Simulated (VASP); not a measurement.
VASP runs on FeNi3 (space group Pm-3m) share one base input (PBEsol GGA, plane waves, VASP's PBE PAW potentials (set 64)) and change the settings named in each case.

**INCAR**
```
ALGO  =  Normal   # blocked Davidson
SIGMA  =  0.1   # width (eV)
ISIF  =  2   # forces and stress, cell fixed
EDIFF  =  1E-6   # SCF stop (eV)
LCHARG  =  .FALSE.
ENCUT  =  300   # plane-wave cut-off (eV)
LMAXMIX  =  4   # l cut-off of mixed one-centre charges
NELM  =  100   # most electronic steps
LWAVE  =  .FALSE.
LASPH  =  .TRUE.   # aspherical one-centre terms
ISPIN  =  2
PREC  =  Accurate
GGA  =  PS   # PBEsol
ISMEAR  =  -1
LORBIT  =  11   # lm-projected
SYSTEM  =  FeNi3
LREAL  =  .FALSE.   # projection in real space or not
```

POSCAR:
```
FeNi3
1
    3.4640820000     0.0000000000     0.0000000000
    0.0000000000     3.4640820000     0.0000000000
    0.0000000000     0.0000000000     3.4640820000
Fe Ni
1 3
Direct
  0.0000000000   0.0000000000   0.0000000000
  0.0000000000   0.5000000000   0.5000000000
  0.5000000000   0.0000000000   0.5000000000
  0.5000000000   0.5000000000   0.0000000000
```

File KPOINTS:
```
Automatic mesh
0
Gamma
8 8 8
0 0 0
```

POTCAR, in this order: Fe Ni (PBE.64 set). Program: vasp_std. The INCAR's line for the spin-polarised start is left out here.

```
change                                                   E(σ→0) (eV/atom)  pressure (GPa)  moment (μB)  −TS (eV)
-------------------------------------------------------  ----------------  --------------  -----------  --------
base run                                                          -6.9168            4.57         4.63   -0.1077
IVDW = 11                                                         -7.2344           -1.74         4.63   -0.1077
KPOINTS 15×15×15 Γ-centred mesh                                   -6.9176            4.63         4.65   -0.1045
ISYM = 0                                                          -6.9168            4.45         4.63   -0.1077
KPOINTS 8×8×8 Γ-centred mesh shifted by (0.5, 0.5, 0.5)           -6.9155            4.51         4.57   -0.1125
GGA = 91                                                          -6.1901           15.21         4.54   -0.1111
ENCUT = 180                                                       -5.7451         -245.76         4.16   -0.1283
EDIFF = 1E-03                                                     -6.9168            4.90         4.63   -0.1079
```
 Energies of different potentials or functionals have different zeros. At this cut-off the stress carries a Pulay error, which pulls relaxed volumes low. The run has a spin-polarised start.

The structure comes from a computed database's FeNi3 entry; how it stands against other phases isn't given here. The cell was not relaxed at this level, and it may have been scaled. The spin order is the one that the start imposed; others were not tried in this run.
